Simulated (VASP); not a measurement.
Computed with modified Becke-Johnson potential (mBJ), VASP's PBE PAW potentials (set 64) (plane waves; VASP).

A VASP calculation is set up with these files.

### INCAR
```
! general
SYSTEM   =  Si
PREC     =  Accurate
ENCUT    =  400
LREAL    =  .False.
LASPH    =  .True.

! electronic loop
EDIFF    =  1E-6
NELM     =  200
ALGO     =  Normal
LMIXTAU  =  .True.

! smearing
ISMEAR   =  0
SIGMA    =  0.05

! functional
METAGGA  =  MBJ

! ions
ISIF     =  0

! output
LWAVE    =  .False.
LCHARG   =  .False.
LORBIT   =  11
```

KPOINTS:
```
K-points
0
Gamma
  6 6 4
```

KPOINTS_OPT:
```
k-points along high-symmetry lines
15
Line-mode
Reciprocal
  0.000000   0.000000   0.000000 ! GAMMA
  0.500000   0.500000   0.000000 ! S

  0.000000   0.000000   0.000000 ! GAMMA
  0.000000   0.000000   0.500000 ! Z

  0.000000   0.000000   0.000000 ! GAMMA
  0.500000   0.000000   0.000000 ! X

  0.000000   0.000000   0.000000 ! GAMMA
  0.000000   0.500000   0.000000 ! Y

  0.000000   0.000000   0.000000 ! GAMMA
  0.500000   0.000000   0.500000 ! U

  0.000000   0.000000   0.000000 ! GAMMA
  0.000000   0.500000   0.500000 ! T

  0.500000   0.500000   0.000000 ! S
  0.500000   0.500000   0.500000 ! R

  0.000000   0.000000   0.500000 ! Z
  0.500000   0.500000   0.500000 ! R
```

### POSCAR
```
Si
1
    3.8152310829     0.0000000000     0.0000000000
    0.0000000000     3.8152310829     0.0000000000
    0.0000000000     0.0000000000     5.4621482872
Si
4
Direct
  0.0000000000   0.0000000000   0.0000000000
  0.5000000000   0.0000000000   0.2500000000
  0.5000000000   0.5000000000   0.5000000000
  0.0000000000   0.5000000000   0.7500000000
```

POTCAR, in this order: Si (PBE.64 set). Program: vasp_std. Read from the step before: WAVECAR.

The resulting files:

File OUTCAR:
```
 ion  position               nearest neighbor table
   1  0.000  0.000  0.000-   2 2.35   4 2.35   4 2.35   2 2.35
   2  0.500  0.000  0.250-   1 2.35   3 2.35   3 2.35   1 2.35
   3  0.500  0.500  0.500-   2 2.35   4 2.35   2 2.35   4 2.35
   4  0.000  0.500  0.750-   1 2.35   3 2.35   1 2.35   3 2.35
  LATTYP: Found a simple tetragonal cell.
 ALAT       =     3.8152310829
 C/A-ratio  =     1.4316690571
 Subroutine PRICEL returns following result:
  LATTYP: Found a body centered tetragonal cell.
 ALAT       =     3.8152310829
 C/A-ratio  =     1.4316690571
 Subroutine GETGRP returns: Found 16 space group operations
The static configuration has the point symmetry D_2d.
 The point group associated with its full space group is D_4h.
The dynamic configuration has the point symmetry D_2d.
 Subroutine INISYM returns: Found 16 space group operations
 Subroutine IBZKPT returns following result:
 Found     30 irreducible k-points:

 Following reciprocal coordinates:
            Coordinates               Weight
  0.000000  0.000000  0.000000      1.000000
  0.166667  0.000000  0.000000      4.000000
  0.333333  0.000000  0.000000      4.000000
...
```

**OSZICAR**
```
       N       E                     dE             d eps       ncg     rms          rms(c)
DAV:   1     0.958138022022E+02    0.95814E+02   -0.41366E+00   720   0.210E+01    0.410E+00
DAV:   2     0.960218472331E+02    0.20805E+00   -0.54567E-01   728   0.633E+00    0.239E+00
DAV:   3     0.965145797507E+02    0.49273E+00   -0.36130E-02   884   0.153E+00    0.101E+00
DAV:   4     0.969466764719E+02    0.43210E+00   -0.63599E-02   736   0.205E+00    0.308E-01
DAV:   5     0.969567084796E+02    0.10032E-01   -0.48484E-02   732   0.188E+00    0.194E-01
DAV:   6     0.969947625528E+02    0.38054E-01   -0.16129E-02   732   0.108E+00    0.144E-01
DAV:   7     0.970744699525E+02    0.79707E-01   -0.22932E-03   776   0.456E-01    0.415E-02
DAV:   8     0.970637203937E+02   -0.10750E-01   -0.28542E-03   740   0.419E-01    0.635E-02
DAV:   9     0.970998517282E+02    0.36131E-01   -0.82233E-04   768   0.215E-01    0.411E-02
DAV:  10     0.970822517208E+02   -0.17600E-01   -0.50863E-04   756   0.162E-01    0.273E-02
DAV:  11     0.970952601116E+02    0.13008E-01   -0.71227E-05   796   0.619E-02    0.925E-03
DAV:  12     0.970879244006E+02   -0.73357E-02   -0.38893E-05   760   0.470E-02    0.137E-02
DAV:  13     0.970926014997E+02    0.46771E-02   -0.12743E-05   784   0.257E-02    0.949E-04
DAV:  14     0.970926549693E+02    0.53470E-04   -0.39926E-06   792   0.142E-02    0.132E-03
DAV:  15     0.970926818556E+02    0.26886E-04   -0.92666E-08   424   0.274E-03    0.134E-03
DAV:  16     0.970930950085E+02    0.41315E-03   -0.44959E-08   416   0.164E-03    0.351E-04
DAV:  17     0.970932248830E+02    0.12987E-03   -0.13095E-08   388   0.107E-03    0.174E-04
DAV:  18     0.970932865737E+02    0.61691E-04   -0.28864E-09   396   0.518E-04    0.128E-04
DAV:  19     0.970932942254E+02    0.76517E-05   -0.45284E-10   396   0.200E-04    0.139E-04
DAV:  20     0.970933018231E+02    0.75977E-05   -0.14525E-10   396   0.114E-04    0.108E-04
DAV:  21     0.970933242441E+02    0.22421E-04   -0.88690E-11   396   0.912E-05    0.542E-05
DAV:  22     0.970933376466E+02    0.13402E-04   -0.21729E-11   392   0.490E-05    0.269E-05
DAV:  23     0.970933442589E+02    0.66123E-05   -0.12395E-11   384   0.355E-05    0.175E-05
DAV:  24     0.970933496345E+02    0.53756E-05   -0.75054E-12   384   0.327E-05    0.103E-05
DAV:  25     0.970933529634E+02    0.33289E-05   -0.35093E-12   384   0.168E-05    0.472E-06
DAV:  26     0.970933538062E+02    0.84279E-06   -0.15769E-12   384   0.113E-05
   1 F= 0.97093354E+02 E0= 0.97093354E+02  d E =-.124813E-11
       N       E                     dE             ncg
       N       E                     dE             ncg
       N       E                     dE             ncg
       N       E                     dE             ncg
```

OUTCAR:
```
------------------------ aborting loop because EDIFF is reached ----------------------------------------
  volume of cell :       79.51
      direct lattice vectors                 reciprocal lattice vectors
     3.815231083  0.000000000  0.000000000     0.262107321  0.000000000  0.000000000
     0.000000000  3.815231083  0.000000000     0.000000000  0.262107321  0.000000000
     0.000000000  0.000000000  5.462148287     0.000000000  0.000000000  0.183078149
 POSITION                                       TOTAL-FORCE (eV/Angst)
 -----------------------------------------------------------------------------------
      0.00000      0.00000      0.00000         0.000000     -0.000000     -0.000000
      1.90762      0.00000      1.36554         0.000000      0.000000      0.000000
      1.90762      1.90762      2.73107        -0.000000     -0.000000     -0.000000
      0.00000      1.90762      4.09661        -0.000000      0.000000     -0.000000
 -----------------------------------------------------------------------------------
    total drift:                               -0.000000      0.000000      0.000000
  FREE ENERGIE OF THE ION-ELECTRON SYSTEM (eV)
  ---------------------------------------------------
  free  energy   TOTEN  =        97.0933538062 eV

  energy  without entropy=       97.0933538062  energy(sigma->0) =       97.09335381

     CMBJ =    1.0000

     CMBJA=   -0.0120

     CMBJB=    1.0230

     CMBJE=    0.5000

    CMBJ =    1.1319

 total charge

# of ion       s       p       d       tot
------------------------------------------
    1        0.668   0.930   0.000   1.598
    2        0.668   0.930   0.000   1.598
    3        0.668   0.930   0.000   1.598
    4        0.668   0.930   0.000   1.598
--------------------------------------------------
tot          2.673   3.718   0.000   6.392
```
(Selected blocks of OUTCAR.)

File OUTCAR:
```
 val. band max:        5.4579946919   @ k =   0.0000   0.0000   0.0000

 cond. band min:       6.7796866227   @ k =   0.3333   0.3333   0.0000


 Fermi energy:         5.6791542102

 k-point     1 :       0.0000    0.0000    0.0000
  band No.  band energies     occupation
      1      -6.3948      2.00000
      2      -2.2957      2.00000
      3      -2.2957      2.00000
      4       2.7460      2.00000
      5       2.7460      2.00000
      6       5.3627      2.00000
      7       5.4580      2.00000
      8       5.4580      2.00000
      9       6.8958      0.00000
     10       6.8958      0.00000
     11       8.6197      0.00000
     12       8.6197      0.00000

 k-point     2 :       0.1667    0.0000    0.0000
  band No.  band energies     occupation
      1      -6.1511      2.00000
      2      -2.4289      2.00000
      3      -2.0291      2.00000
      4       1.8088      2.00000
      5       2.9372      2.00000
      6       3.9781      2.00000
      7       4.6144      2.00000
      8       5.3515      2.00000
      9       7.1212      0.00000
     10       8.6927      0.00000
     11       8.8808      0.00000
     12       8.9037      0.00000

 k-point     3 :       0.3333    0.0000    0.0000
  band No.  band energies     occupation
      1      -5.4396      2.00000
      2      -3.1390      2.00000
      3      -1.2338      2.00000
      4       1.2202      2.00000
      5       1.8575      2.00000
      6       3.1524      2.00000
      7       3.4758      2.00000
      8       4.9455      2.00000
      9       7.7628      0.00000
     10       9.2479      0.00000
     11       9.6615      0.00000
     12       9.7079      0.00000

 k-point     4 :       0.5000    0.0000    0.0000
  band No.  band energies     occupation
      1      -4.3439      2.00000
      2      -4.3439      2.00000
      3       0.0748      2.00000
      4       0.0748      2.00000
      5       1.8472      2.00000
      6       1.8472      2.00000
...
```

mBJ is a potential without an energy functional, so only the levels count. The band edges printed above are those of the 6×6×4 mesh, which misses the conduction band's minimum: along GAMMA-S it lies lower, at 6.64 eV.

The compound is Si in the diamond structure. This cell stands for a strained film, but is periodic in all directions, without surfaces. It is compressed in the plane (3.815 Å, against 3.840 Å in the unstrained cell) and stretched along c (5.462 Å against 5.431 Å).
